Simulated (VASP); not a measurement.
# La2Ga4CO in VASP: further runs

Runs on La2Ga4CO. Level: PBEsol. Tasks: single point.

Program: VASP 6.6.1. These are calculated values, not measurements. Logs are shortened: lines on timing, memory, paths and dates and some standing lists are left out, and cuts for length are marked.

## Step 1: The cell of the first run

The cell holds a slab with vacuum, 8 atoms: a = 4.273 Å, b = 4.380 Å, c = 26.318 Å, α = 90.00°, β = 90.00°, γ = 90.00°.

## Step 2: Single point, PBEsol

INCAR reads:

```
SYSTEM = La2Ga4CO
PREC = Accurate
ENCUT = 520
EDIFF = 1E-6
ISMEAR = 0
SIGMA = 0.1
LREAL = .False.
LASPH = .True.
NELM = 80
ALGO = Normal
ISIF = 2
LWAVE = .False.
LCHARG = .False.
LDIPOL = .True.
IDIPOL = 3
DIPOL = 0.5 0.5 0.492
GGA = PS
NBANDS = 52
```

KPOINTS reads:

```
regular mesh
0
Gamma
  7 7 1
  0 0 0
```

POSCAR reads:

```
La2Ga4CO
1.0
    4.2731896806      0.0000000000      0.0000000000
    0.0000000000      4.3800531886      0.0000000000
    0.0000000000      0.0000000000     26.3178180309
Ga La C O
4 2 1 1
Direct
    0.0000000000      0.5000000000      0.3229751034
    0.0000000000      0.5000000000      0.4167187113
    0.5000000000      0.5000000000      0.4630804084
    0.5000000000      0.5000000000      0.5546853700
    0.5000000000      0.0000000000      0.3698469074
    0.0000000000      0.0000000000      0.5120248407
    0.5000000000      0.5000000000      0.6268348127
    0.5000000000      0.5000000000      0.6707932715
```

Potentials or basis: VASP PAW PBE potentials, release 64 (Ga_d, La, C, O).

The run is started by

```console
$ cat potpaw_PBE.64/Ga_d/POTCAR potpaw_PBE.64/La/POTCAR potpaw_PBE.64/C/POTCAR potpaw_PBE.64/O/POTCAR > POTCAR
$ mpirun -np 1 vasp_std > vasp.out
```

OUTCAR:

```text
SYSTEM = La2Ga4CO
   PREC = Accurate
   ENCUT = 520
   EDIFF = 1E-6
   ISMEAR = 0
   LREAL = .False.
   LASPH = .True.
   NELM = 80
   ISIF = 2
   GGA = PS

 ion  position               nearest neighbor table
   1  0.000  0.500  0.323-   2 2.47   5 3.30   5 3.30   5 3.30   5 3.30
   2  0.000  0.500  0.417-   3 2.46   3 2.46   1 2.47   5 3.30   5 3.30   5 3.30   5 3.30
   3  0.500  0.500  0.463-   4 2.41   2 2.46   2 2.46   5 3.29   5 3.29
   4  0.500  0.500  0.555-   7 1.90   3 2.41   6 3.26   6 3.26   6 3.26   6 3.26
   5  0.500  0.000  0.370-   3 3.29   3 3.29   2 3.30   2 3.30   2 3.30   2 3.30   1 3.30   1 3.30
                             1 3.30   1 3.30
   6  0.000  0.000  0.512-   4 3.26   4 3.26   4 3.26   4 3.26
   7  0.500  0.500  0.627-   8 1.16   4 1.90
   8  0.500  0.500  0.671-   7 1.16

  LATTYP: Found a simple orthorhombic cell.
 ALAT       =     4.2731896806
 B/A-ratio  =     1.0250079018
 C/A-ratio  =     6.1588227994

  Lattice vectors:

 A1 = (   4.2731896806,   0.0000000000,   0.0000000000)
 A2 = (   0.0000000000,   4.3800531886,   0.0000000000)
 A3 = (   0.0000000000,   0.0000000000,  26.3178180309)

Analysis of symmetry for initial positions (statically):
=====================================================================
 Subroutine PRICEL returns:
 Original cell was already a primitive cell.

 Routine SETGRP: Setting up the symmetry group for a
 simple orthorhombic supercell.

 Subroutine GETGRP returns: Found  4 space group operations
 (whereof  4 operations were pure point group operations)
 out of a pool of  8 trial point group operations.

The static configuration has the point symmetry C_2v.

Analysis of symmetry for dynamics (positions and initial velocities):
=====================================================================
 Subroutine PRICEL returns:
 Original cell was already a primitive cell.

 Routine SETGRP: Setting up the symmetry group for a
 simple orthorhombic supercell.

 Subroutine GETGRP returns: Found  4 space group operations
 (whereof  4 operations were pure point group operations)
 out of a pool of  8 trial point group operations.

The dynamic configuration has the point symmetry C_2v.

 Subroutine INISYM returns: Found  4 space group operations
 (whereof  4 operations are pure point group operations),
 and found     1 'primitive' translations

----------------------------------------------------------------------------------------

                                     Primitive cell

  volume of cell :     492.5853

  direct lattice vectors                    reciprocal lattice vectors
     4.273189681  0.000000000  0.000000000     0.234017227  0.000000000  0.000000000
     0.000000000  4.380053189  0.000000000     0.000000000  0.228307730  0.000000000
     0.000000000  0.000000000 26.317818031     0.000000000  0.000000000  0.037997071

  length of vectors
     4.273189681  4.380053189 26.317818031     0.234017227  0.228307730  0.037997071

  position of ions in fractional coordinates (direct lattice)
     0.000000000  0.500000000  0.322975103
     0.000000000  0.500000000  0.416718711
     0.500000000  0.500000000  0.463080408
     0.500000000  0.500000000  0.554685370
     0.500000000  0.000000000  0.369846907
     0.000000000  0.000000000  0.512024841
     0.500000000  0.500000000  0.626834813
     0.500000000  0.500000000  0.670793272

  ion indices of the primitive-cell ions
   primitive index   ion index
                 1           1
                 2           2
                 3           3
                 4           4
                 5           5
                 6           6
                 7           7
                 8           8

----------------------------------------------------------------------------------------

 KPOINTS: regular mesh

Automatic generation of k-mesh.
 Grid dimensions read from file:
 generate k-points for:    7    7    1

 Generating k-lattice:

  Cartesian coordinates                     Fractional coordinates (reciprocal lattice)
     0.033431032  0.000000000  0.000000000     0.142857143  0.000000000  0.000000000
     0.000000000  0.032615390  0.000000000     0.000000000  0.142857143  0.000000000
     0.000000000  0.000000000  0.037997071     0.000000000  0.000000000  1.000000000

  Length of vectors
     0.033431032  0.032615390  0.037997071

  Shift w.r.t. Gamma in fractional coordinates (k-lattice)
     0.000000000  0.000000000  0.000000000

 Subroutine IBZKPT returns following result:
 ===========================================

 Found     16 irreducible k-points:

 Following reciprocal coordinates:
            Coordinates               Weight
  0.000000  0.000000  0.000000      1.000000
  0.142857  0.000000  0.000000      2.000000
  0.285714  0.000000  0.000000      2.000000
  0.428571  0.000000  0.000000      2.000000
  0.000000  0.142857  0.000000      2.000000
  0.142857  0.142857  0.000000      4.000000
[... 8 lines left out ...]
  0.285714  0.428571  0.000000      4.000000
  0.428571  0.428571  0.000000      4.000000
   k-points           NKPTS =     16   k-points in BZ     NKDIM =     16   number of bands    NBANDS=     52
   number of dos      NEDOS =    301   number of ions     NIONS =      8
   total plane-waves  NPLWV = 225792
   dimension x,y,z NGX =    32 NGY =   36 NGZ =  196
   dimension x,y,z NGXF=    64 NGYF=   72 NGZF=  392
   ions per type =               4   2   1   1
   NGX,Y,Z   is equivalent  to a cutoff of  12.45, 13.66, 12.38 a.u.
   NGXF,Y,Z  is equivalent  to a cutoff of  24.90, 27.33, 24.76 a.u.
 SYSTEM =  La2Ga4CO
   PREC   = accura    normal or accurate (medium, high low for compatibility)
   ISTART =      0    job   : 0-new  1-cont  2-samecut
   ICHARG =      2    charge: 1-file 2-atom 10-const
   ISPIN  =      1    spin polarized calculation?
   LNONCOLLINEAR =      F non collinear calculations
   LSORBIT =      F    spin-orbit coupling
   LASPH  =      T    aspherical Exc in radial PAW
   ENCUT  =  520.0 eV  38.22 Ry    6.18 a.u.   7.95  8.14 48.93*2*pi/ulx,y,z
   NELM   =     80;   NELMIN=  2; NELMDL= -5     # of ELM steps
   EDIFF  = 0.1E-05   stopping-criterion for ELM
   LREAL  =      F    real-space projection
   EDIFFG = 0.1E-04   stopping-criterion for IOM
   NSW    =      0    number of steps for IOM
   IBRION =     -1    ionic relax: 0-MD 1-quasi-New 2-CG
   NFREE  =      0    steps in history (QN), initial steepest desc. (CG)
   ISIF   =      2    stress and relaxation
   ISYM   =      2    0-nonsym 1-usesym 2-fastsym
   POTIM  = 0.5000    time-step for ionic-motion
   TEBEG  =    0.0;   TEEND  =   0.0 temperature during run
   PSTRESS=    0.0 pullay stress
   NELECT =      84.0000    total number of electrons
   NUPDOWN=      -1.0000    fix difference up-down
   EMIN   =  10.00;   EMAX   =-10.00  energy-range for DOS
   EFERMI =   0.00;   METHOD = LEGACY
   ISMEAR =     0;   SIGMA  =   0.10  broadening in eV -4-tet -1-fermi 0-gaus
   EFERMI_NEDOS =   21; number of points for ismear=-14 and -15
   IALGO  =     38    algorithm
   IMIX   =      4    mixing-type and parameters
     AMIX     =   0.40;   BMIX     =  1.00
     AMIX_MAG =   1.60;   BMIX_MAG =  1.00
  volume/ion in A,a.u.               =      61.57       415.52
  Fermi-wavevector in a.u.,A,eV,Ry     =   0.907836  1.715561 11.213464  0.824166
  Thomas-Fermi vector in A             =   2.031691
   LORBIT       =      0    0 simple, 1 ext, 2 COOP (PROOUT), +10 PAW based schemes
   GGA     = PS    functional components
   LHFCALC =     F    Hartree Fock is set to
   AEXX    =    0.0000 exact exchange contribution
   IVDW    =     0    specifies the selected vdW correction
   LEPSILON=     F    determine dielectric tensor
   LRPA    =     F    only Hartree local field effects (RPA)
 non-spin polarized calculation
 Gauss-broadening in eV      SIGMA  =   0.10
  energy-cutoff  :      520.00
  volume of cell :      492.59
 maximum number of plane-waves:     13329
 NGX is ok and might be reduce to    32
   NGX = 15   NGY = 17   NGZ = 97

 dipolmoment           0.000000      0.000000     -0.003359 electrons x Angstroem

 number of electron      83.9999992 magnetization

 dipolmoment           0.000000      0.000000      0.055169 electrons x Angstroem

 Free energy of the ion-electron system (eV)
  ---------------------------------------------------
  ext. energy  EPLUGINS =         0.00000000
  ---------------------------------------------------
  free energy    TOTEN  =       -40.49195926 eV

  energy without entropy =      -40.46662191  energy(sigma->0) =      -40.47929058

 E-fermi :  -1.0918     XC(G=0):  -4.1904

 val. band max:       -1.0929207425   @ k =   0.1429   0.2857   0.0000
 cond. band min:      -1.0819266678   @ k =   0.0000   0.1429   0.0000
 fundamental gap:      0.0109940747
 Fermi energy:        -1.0918091894

 k-point     1 :       0.0000    0.0000    0.0000
  band No.  band energies     occupation
      1     -33.7607      2.00000
      2     -33.6940      2.00000
      3     -25.2599      2.00000
      4     -17.6264      2.00000
      5     -17.4192      2.00000
      6     -17.3961      2.00000
[... 44 lines left out ...]
     51       0.9010      0.00000
     52       0.9587      0.00000

 k-point     2 :       0.1429    0.0000    0.0000
  band No.  band energies     occupation
      1     -33.7580      2.00000
      2     -33.6914      2.00000
      3     -25.2591      2.00000
      4     -17.6126      2.00000
      5     -17.4341      2.00000
      6     -17.3941      2.00000
[... 44 lines left out ...]
     51       0.8910      0.00000
     52       0.9810      0.00000
[... 713 lines left out ...]
     51       0.9851      0.00000
     52       1.0272      0.00000

 k-point    16 :       0.4286    0.4286    0.0000
  band No.  band energies     occupation
      1     -33.7367      2.00000
      2     -33.6710      2.00000
      3     -25.2525      2.00000
      4     -17.5889      2.00000
      5     -17.5614      2.00000
      6     -17.5543      2.00000
[... 44 lines left out ...]
     51       0.9990      0.00000
     52       1.0340      0.00000

------------------------ aborting loop because EDIFF is reached ----------------------------------------

 vacuum level on the upper side and lower side of the slab       (xc-potential included)         0.106        -0.415

  FORCE on cell =-STRESS in cart. coord.  units (eV):
  Direction    XX          YY          ZZ          XY          YZ          ZX
  --------------------------------------------------------------------------------------
  -------------------------------------------------------------------------------------
  Total       -3.1004722     -2.4912103      1.2684970      0.0000000      0.0000000      0.0000000
  in kB      -10.0845607     -8.1028824      4.1258990      0.0000000      0.0000000      0.0000000
  external PRESSURE =      -4.6871813 kB  Pullay stress =       0.0000000 kB

 VOLUME and BASIS-vectors are now :
 -----------------------------------------------------------------------------
  energy-cutoff  :      520.00
  volume of cell :      492.59
      direct lattice vectors                 reciprocal lattice vectors
     4.273189681  0.000000000  0.000000000     0.234017227  0.000000000  0.000000000
     0.000000000  4.380053189  0.000000000     0.000000000  0.228307730  0.000000000
     0.000000000  0.000000000 26.317818031     0.000000000  0.000000000  0.037997071

 POSITION                                       TOTAL-FORCE (eV/Angst)
 -----------------------------------------------------------------------------------
      0.00000      2.19003      8.50000         0.000000      0.000000     -0.124505
      0.00000      2.19003     10.96713         0.000000      0.000000      0.226440
      2.13659      2.19003     12.18727         0.000000      0.000000      0.010206
      2.13659      2.19003     14.59811         0.000000      0.000000      0.087437
      2.13659      0.00000      9.73356         0.000000      0.000000     -0.116332
      0.00000      0.00000     13.47538         0.000000      0.000000     -0.008852
      2.13659      2.19003     16.49692         0.000000      0.000000     -0.927281
      2.13659      2.19003     17.65382         0.000000      0.000000      0.852888
 -----------------------------------------------------------------------------------
    total drift:                                0.000000     -0.000000     -0.003458

  FREE ENERGIE OF THE ION-ELECTRON SYSTEM (eV)
  ---------------------------------------------------
  free  energy   TOTEN  =       -40.4919592596 eV

  energy  without entropy=      -40.4666219072  energy(sigma->0) =      -40.47929058

 vacuum level on the upper side and lower side of the slab         3.867         3.338
```

Run time: 29 min. Hardware: 1 thread of Intel Xeon 8259CL, shared host; peak memory 0.78 GiB.

What came out:

| Property | Result |
| --- | --- |
| Free energy | -40.4920 eV |
| Largest force | 0.927 eV/Å |
| Band gap on the k mesh | zero (bands 42 and 43 overlap by 0.85 eV) |

Forces on the atoms (eV/Å):
```
Ga   0.000  0.000 -0.125
Ga   0.000  0.000  0.226
Ga   0.000  0.000  0.010
Ga   0.000  0.000  0.087
La   0.000  0.000 -0.116
La   0.000  0.000 -0.009
C    0.000  0.000 -0.927
O    0.000  0.000  0.853
```

Levels at points of the mesh, in eV from the Fermi level:
```
           k point  band 39  band 40  band 41  band 42  band 43  band 44  band 45  band 46
(0.00, 0.00, 0.00)    -0.61    -0.34    -0.01     0.45     0.62     0.89     1.14     1.34
```

Caveat: the PAW data sets were made with another functional, which shifts forces and pressure a little; spin-orbit coupling is left out, which moves the levels of the heavy elements.

## Step 3: Single point, PBEsol

INCAR reads:

```
ALGO     = Normal         # electronic algorithm
DIPOL    = 0.5 0.5 0.484
EDIFF    = 1E-6           # SCF threshold, eV
ENCUT    = 520            # plane-wave cutoff, eV
GGA      = PS             # functional
IDIPOL   = 3            
ISIF     = 2              # what is computed and relaxed
ISMEAR   = 0              # smearing method
LASPH    = T              # aspherical terms in the spheres
LCHARG   = F              # write CHGCAR
LDIPOL   = T            
LREAL    = F              # projectors in reciprocal space
LWAVE    = F              # write WAVECAR
NBANDS   = 52             # bands
NELM     = 60             # most SCF steps
PREC     = Accurate       # precision mode
SIGMA    = 0.1            # smearing width, eV
```

KPOINTS reads:

```
k-points
0
Gamma
  7 7 1
```

POSCAR reads:

```
La2Ga4CO
1.0
    4.2731896806      0.0000000000      0.0000000000
    0.0000000000      4.3800531886      0.0000000000
    0.0000000000      0.0000000000     26.3178180309
Ga La C O
4 2 1 1
Direct
    0.0000000000      0.5000000000      0.3229751034
    0.0000000000      0.5000000000      0.4167187113
    0.5000000000      0.5000000000      0.4630198997
    0.5000000000      0.5000000000      0.5559885738
    0.5000000000      0.0000000000      0.3698469074
    0.0000000000      0.0000000000      0.5159594707
    0.0000000000      0.5000000000      0.5920349351
    0.0000000000      0.5000000000      0.6370107306
```

Potentials or basis: VASP PAW PBE potentials, release 64 (Ga_d, La, C, O).

The run is started by

```console
$ cat potpaw_PBE.64/Ga_d/POTCAR potpaw_PBE.64/La/POTCAR potpaw_PBE.64/C/POTCAR potpaw_PBE.64/O/POTCAR > POTCAR
$ mpirun -np 1 vasp_std > vasp.out
```

Run time: 26 min. Hardware: 1 thread of Intel Xeon 8259CL, shared host; peak memory 0.78 GiB.

Results (log left out):

```yaml
Free_energy: -40.8312 eV
Largest_force: 0.732 eV/Å
Band_gap_on_the_k_mesh: zero (bands 42 and 43 overlap by 0.33 eV)
```

Forces in eV/Å, atoms in the order of the input:
```
Ga   0.000  0.000 -0.247
Ga   0.000  0.000  0.399
Ga   0.000  0.000 -0.003
Ga   0.000  0.000  0.000
La   0.000  0.000 -0.151
La   0.000  0.000 -0.002
C    0.000  0.000 -0.729
O    0.000  0.000  0.732
```

Levels at points of the mesh, in eV from the Fermi level:
```csv
k point,band 38,band 39,band 40,band 41,band 42,band 43,band 44,band 45,band 46,band 47
"(0.00, 0.00, 0.00)",-0.84,-0.65,-0.56,-0.41,-0.21,0.11,0.74,1.13,1.34,1.62
```

Caveat: the PAW data sets were made with another functional, which shifts forces and pressure a little; spin-orbit coupling is left out, which moves the levels of the heavy elements.
